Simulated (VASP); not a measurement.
All values below come from optB88-vdW, VASP's PBE PAW potentials (set 64) (plane waves; VASP 6.6.1).

A VASP calculation is set up with these files.

### POSCAR
```
Mg3Sb2
1
    2.3139248590    -4.0078355834     0.0000000000
    2.3139248590     4.0078355834     0.0000000000
    0.0000000000     0.0000000000     7.3436600575
Mg Sb
3 2
Direct
  0.0000000000   0.0000000000   0.0000000000
  0.3333330000   0.6666670000   0.6325152911
  0.6666670000   0.3333330000   0.3674847089
  0.3333330000   0.6666670000   0.2270917473
  0.6666670000   0.3333330000   0.7729082527
```

KPOINTS:
```
Automatic mesh
0
Gamma
6 6 3
0 0 0
```

### INCAR
```
SYSTEM  =  Mg3Sb2
PREC  =  Accurate; ENCUT  =  520; LREAL  =  F
LASPH  =  T
EDIFF  =  1E-7; NELM  =  100; ALGO  =  Normal
LMAXMIX  =  4
ISMEAR  =  0; SIGMA  =  0.05
GGA  =  BO; LUSE_VDW  =  T; AGGAC  =  0.0
PARAM1  =  0.1833333333; PARAM2  =  0.22
IBRION  =  2; NSW  =  30; ISIF  =  4
EDIFFG  =  -0.01
LWAVE  =  F; LCHARG  =  F
```

POTCAR, in this order: Mg Sb (PBE.64 set). Program: vasp_std.

The resulting files:

OSZICAR:
```
       N       E                     dE             d eps       ncg     rms          rms(c)
DAV:   1     0.586248874792E+02    0.58625E+02   -0.50980E+03   408   0.992E+02
DAV:   2    -0.250999356375E+01   -0.61135E+02   -0.55254E+02   536   0.142E+02
DAV:   3    -0.680431147766E+01   -0.42943E+01   -0.41852E+01   512   0.389E+01
DAV:   4    -0.688867836586E+01   -0.84367E-01   -0.84247E-01   500   0.597E+00
DAV:   5    -0.688995361925E+01   -0.12753E-02   -0.12751E-02   488   0.928E-01    0.416E+00
DAV:   6    -0.628871376464E+01    0.60124E+00   -0.99092E-01   460   0.467E+00    0.247E+00
DAV:   7    -0.620389012080E+01    0.84824E-01   -0.55954E-01   484   0.371E+00    0.109E+00
DAV:   8    -0.621064411105E+01   -0.67540E-02   -0.25158E-02   452   0.120E+00    0.615E-02
DAV:   9    -0.621059283440E+01    0.51277E-04   -0.73338E-04   488   0.200E-01    0.326E-02
DAV:  10    -0.621067432640E+01   -0.81492E-04   -0.13099E-04   468   0.907E-02    0.144E-02
DAV:  11    -0.621068801410E+01   -0.13688E-04   -0.21621E-05   444   0.354E-02    0.530E-03
DAV:  12    -0.621068856887E+01   -0.55477E-06   -0.40870E-06   508   0.120E-02    0.182E-03
DAV:  13    -0.621068852926E+01    0.39609E-07   -0.43972E-07   444   0.461E-03
   1 F= -.62106885E+01 E0= -.62106871E+01  d E =-.621069E+01
       N       E                     dE             d eps       ncg     rms          rms(c)
DAV:   1    -0.621125354801E+01   -0.56498E-03   -0.86230E-03   444   0.565E-01    0.312E-02
DAV:   2    -0.621123336372E+01    0.20184E-04   -0.33311E-04   488   0.109E-01    0.185E-02
DAV:   3    -0.621120575559E+01    0.27608E-04   -0.63288E-05   492   0.430E-02    0.272E-03
DAV:   4    -0.621120597746E+01   -0.22186E-06   -0.49888E-06   464   0.129E-02    0.173E-03
DAV:   5    -0.621120599722E+01   -0.19769E-07   -0.93898E-08   296   0.230E-03
   2 F= -.62112060E+01 E0= -.62112052E+01  d E =-.517468E-03
       N       E                     dE             d eps       ncg     rms          rms(c)
DAV:   1    -0.621197529926E+01   -0.76932E-03   -0.76308E-02   444   0.168E+00    0.931E-02
DAV:   2    -0.621178848099E+01    0.18682E-03   -0.29629E-03   472   0.324E-01    0.551E-02
DAV:   3    -0.621154008335E+01    0.24840E-03   -0.55939E-04   496   0.128E-01    0.841E-03
DAV:   4    -0.621154154686E+01   -0.14635E-05   -0.45191E-05   460   0.389E-02    0.510E-03
DAV:   5    -0.621154179544E+01   -0.24858E-06   -0.10294E-06   504   0.705E-03    0.359E-03
DAV:   6    -0.621154202170E+01   -0.22626E-06   -0.46065E-07   440   0.523E-03    0.428E-04
DAV:   7    -0.621154203037E+01   -0.86623E-08   -0.21880E-08   240   0.965E-04
   3 F= -.62115420E+01 E0= -.62115419E+01  d E =-.853501E-03
       N       E                     dE             d eps       ncg     rms          rms(c)
DAV:   1    -0.621167491660E+01   -0.13289E-03   -0.73659E-03   444   0.522E-01    0.288E-02
DAV:   2    -0.621165608795E+01    0.18829E-04   -0.28651E-04   472   0.101E-01    0.171E-02
DAV:   3    -0.621163153575E+01    0.24552E-04   -0.54542E-05   496   0.399E-02    0.254E-03
DAV:   4    -0.621163166289E+01   -0.12714E-06   -0.43599E-06   456   0.121E-02    0.159E-03
DAV:   5    -0.621163169328E+01   -0.30385E-07   -0.87539E-08   292   0.223E-03
   4 F= -.62116317E+01 E0= -.62116315E+01  d E =-.943164E-03
       N       E                     dE             d eps       ncg     rms          rms(c)
DAV:   1    -0.621171279290E+01   -0.81130E-04   -0.24762E-03   452   0.313E-01    0.148E-02
DAV:   2    -0.621170941921E+01    0.33737E-05   -0.12553E-04   452   0.714E-02    0.828E-03
DAV:   3    -0.621170451223E+01    0.49070E-05   -0.12222E-05   500   0.207E-02    0.275E-03
DAV:   4    -0.621170427146E+01    0.24077E-06   -0.21362E-06   448   0.894E-03    0.109E-03
DAV:   5    -0.621170426003E+01    0.11429E-07   -0.23603E-07   392   0.296E-03
   5 F= -.62117043E+01 E0= -.62117040E+01  d E =-.725668E-04
```

OUTCAR:
```
------------------------ aborting loop because EDIFF is reached ----------------------------------------
  FORCE on cell =-STRESS in cart. coord.  units (eV):
  Direction    XX          YY          ZZ          XY          YZ          ZX
  --------------------------------------------------------------------------------------
  Total       -1.0046814     -1.0046815     -1.0312708      0.0000000     -0.0000000     -0.0000000
  in kB      -11.8178163    -11.8178172    -12.1305812      0.0000000     -0.0000000     -0.0000000
  external PRESSURE =     -11.9220716 kB  Pullay stress =       0.0000000 kB
  volume of cell :      136.21
      direct lattice vectors                 reciprocal lattice vectors
     2.309960870 -4.000969736 -0.000000000     0.216453883 -0.124969703  0.000000000
     2.309960870  4.000969736  0.000000000     0.216453883  0.124969703 -0.000000000
     0.000000000  0.000000000  7.368885767     0.000000000 -0.000000000  0.135705727
 POSITION                                       TOTAL-FORCE (eV/Angst)
 -----------------------------------------------------------------------------------
      0.00000      0.00000      7.36889        -0.000000      0.000000      0.000000
      2.30996      1.33366      4.65888        -0.000000     -0.000000     -0.005116
      2.30996     -1.33366      2.71000         0.000000      0.000000      0.005116
      2.30996      1.33366      1.68403         0.000000      0.000000      0.005512
      2.30996     -1.33366      5.68486        -0.000000     -0.000000     -0.005512
 -----------------------------------------------------------------------------------
    total drift:                                0.000000      0.000000      0.000000
  FREE ENERGIE OF THE ION-ELECTRON SYSTEM (eV)
  ---------------------------------------------------
  free  energy   TOTEN  =        -6.2117042600 eV

  energy  without entropy=       -6.2117037752  energy(sigma->0) =       -6.21170402

 reached required accuracy - stopping structural energy minimisation
```
(Selected blocks of OUTCAR.)

File CONTCAR:
```
Mg3Sb2
   1.00000000000000
     2.3099608696056593   -4.0009697364828485   -0.0000000000000000
     2.3099608696056593    4.0009697364828485    0.0000000000000000
     0.0000000000000000    0.0000000000000000    7.3688857670067245
  Mg              Sb
     3     2
Direct
     0.0000000000000000    0.0000000000000000    1.0000000000000000
     0.3333330000000032    0.6666669999999968    0.6322368188801573
     0.6666669999999968    0.3333330000000032    0.3677631811198427
     0.3333330000000032    0.6666669999999968    0.2285320955208527
     0.6666669999999968    0.3333330000000032    0.7714679044791473
```

The compound is Mg3Sb2 in the a-la2o3 structure. This cell is one point of a volume scan, at 1.03 of the reference volume. Symmetry was kept, so distortions that lower it aren't found.
